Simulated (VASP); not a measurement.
Computed with PBEsol GGA, VASP's PBE PAW potentials (set 64) (plane waves; VASP 6.6.1).

Input for VASP

### INCAR
```
ALGO  =  Normal
EDIFF  =  1E-7
ENCUT  =  400
GGA  =  PS
ICHARG  =  11
ISMEAR  =  0
LASPH  =  T
LCHARG  =  F
LMAXMIX  =  4
LORBIT  =  11
LREAL  =  F
LWAVE  =  F
NELM  =  100
PREC  =  Accurate
SIGMA  =  0.05
SYSTEM  =  SrAlSi
```

**KPOINTS**
```
k-points along high-symmetry lines
10
Line-mode
Reciprocal
  0.000000   0.000000   0.000000 ! GAMMA
  0.500000   0.000000   0.000000 ! M

  0.500000   0.000000   0.000000 ! M
  0.333333   0.333333   0.000000 ! K

  0.333333   0.333333   0.000000 ! K
  0.000000   0.000000   0.000000 ! GAMMA

  0.000000   0.000000   0.000000 ! GAMMA
  0.000000   0.000000   0.500000 ! A

  0.000000   0.000000   0.500000 ! A
  0.500000   0.000000   0.500000 ! L

  0.500000   0.000000   0.500000 ! L
  0.333333   0.333333   0.500000 ! H

  0.333333   0.333333   0.500000 ! H
  0.000000   0.000000   0.500000 ! A

  0.500000   0.000000   0.500000 ! L
  0.500000   0.000000   0.000000 ! M

  0.333333   0.333333   0.500000 ! H
  0.333333   0.333333   0.000000 ! K
```

POSCAR:
```
SrAlSi
1
    4.2398634195     0.0000000000     0.0000000000
   -2.1199317097     3.6718289925     0.0000000000
    0.0000000000    -0.0000000000     4.6638673603
Sr Al Si
1 1 1
Direct
  0.0000000000   1.0000000000   1.0000000000
  0.6666670000   0.3333330000   0.5000000000
  0.3333330000   0.6666670000   0.5000000000
```

POTCAR, in this order: Sr_sv Al Si (PBE.64 set). Program: vasp_std. Read from the step before: CHGCAR.

The run wrote:

File OUTCAR:
```
 ion  position               nearest neighbor table
   1  0.000  0.000  0.000-   2 3.38   3 3.38   2 3.38   3 3.38   3 3.38   3 3.38   2 3.38   2 3.38
                             2 3.38   2 3.38   3 3.38   3 3.38
   2  0.667  0.333  0.500-   3 2.45   3 2.45   3 2.45   1 3.38   1 3.38   1 3.38   1 3.38   1 3.38
                             1 3.38
   3  0.333  0.667  0.500-   2 2.45   2 2.45   2 2.45   1 3.38   1 3.38   1 3.38   1 3.38   1 3.38
                             1 3.38
  LATTYP: Found a hexagonal cell.
 ALAT       =     4.2398634195
 C/A-ratio  =     1.1000041508
 Subroutine PRICEL returns:
 Original cell was already a primitive cell.
 Subroutine GETGRP returns: Found 12 space group operations
The static configuration has the point symmetry D_3h.
The dynamic configuration has the point symmetry D_3h.
 Subroutine INISYM returns: Found 12 space group operations
   k-points           NKPTS =     90   k-points in BZ     NKDIM =     90   number of bands    NBANDS=     12
   number of dos      NEDOS =    301   number of ions     NIONS =      3
   total plane-waves  NPLWV =  23520
   dimension x,y,z NGX =    28 NGY =   28 NGZ =   30
   dimension x,y,z NGXF=    56 NGYF=   56 NGZF=   60
   ions per type =               1   1   1
   PREC   = accura    normal or accurate (medium, high low for compatibility)
   ISTART =      0    job   : 0-new  1-cont  2-samecut
   ICHARG =     11    charge: 1-file 2-atom 10-const
...
```

### OSZICAR
```
       N       E                     dE             d eps       ncg     rms          rms(c)
DAV:   1     0.484349169049E+02    0.48435E+02   -0.62171E+03  2160   0.967E+02
DAV:   2    -0.913364409280E+01   -0.57569E+02   -0.54690E+02  2524   0.185E+02
DAV:   3    -0.122169697823E+02   -0.30833E+01   -0.30308E+01  3320   0.366E+01
DAV:   4    -0.123310552720E+02   -0.11409E+00   -0.11402E+00  3024   0.645E+00
DAV:   5    -0.123339388180E+02   -0.28835E-02   -0.28834E-02  3168   0.854E-01
DAV:   6    -0.123339770923E+02   -0.38274E-04   -0.38274E-04  2944   0.106E-01
DAV:   7    -0.123339776420E+02   -0.54972E-06   -0.54936E-06  3212   0.125E-02
DAV:   8    -0.123339776506E+02   -0.85481E-08   -0.88325E-08  2200   0.161E-03
   1 F= -.12333978E+02 E0= -.12333339E+02  d E =-.127698E-02
```

File OUTCAR:
```
 val. band max:        4.4336112248   @ k =   0.0370   0.0370   0.0000

 cond. band min:       4.4403143351   @ k =   0.3333   0.0000   0.5000



 k-point     1 :       0.0000    0.0000    0.0000
  band No.  band energies     occupation
      1     -30.4507      2.00000
      2     -12.5990      2.00000
      3     -12.4280      2.00000
      4     -12.4280      2.00000
      5      -5.0695      2.00000
      6       3.0942      2.00000
      7       3.3134      2.00000
      8       3.3135      2.00000
      9       4.3503      1.98612
     10       5.5775      0.00000
     11       7.1090      0.00000
     12       7.1090      0.00000

 k-point     2 :       0.0556    0.0000    0.0000
  band No.  band energies     occupation
      1     -30.4504      2.00000
      2     -12.5979      2.00000
      3     -12.4349      2.00000
      4     -12.4295      2.00000
      5      -5.0358      2.00000
      6       3.0279      2.00000
      7       3.0951      2.00000
      8       3.2818      2.00000
      9       4.4158      1.45683
     10       5.8117      0.00000
     11       6.9957      0.00000
     12       7.1783      0.00000

 k-point     3 :       0.1111    0.0000    0.0000
  band No.  band energies     occupation
      1     -30.4493      2.00000
      2     -12.5946      2.00000
      3     -12.4547      2.00000
      4     -12.4337      2.00000
      5      -4.9355      2.00000
      6       2.4274      2.00000
      7       3.0987      2.00000
      8       3.1952      2.00000
      9       4.5406      0.00347
     10       6.1165      0.00000
     11       6.9962      0.00000
     12       7.3777      0.00000

 k-point     4 :       0.1667    0.0000    0.0000
  band No.  band energies     occupation
      1     -30.4477      2.00000
      2     -12.5895      2.00000
      3     -12.4846      2.00000
      4     -12.4402      2.00000
      5      -4.7716      2.00000
      6       1.7442      2.00000
      7       3.0735      2.00000
...
```

The density is held fixed in this step, so its total energy and stress have no physical meaning.

The structure comes from a computed database's SrAlSi entry (P-6m2); how it stands against other phases isn't given here. It was relaxed first. The electron count is odd and the run is not spin-polarised, which forces a metal.
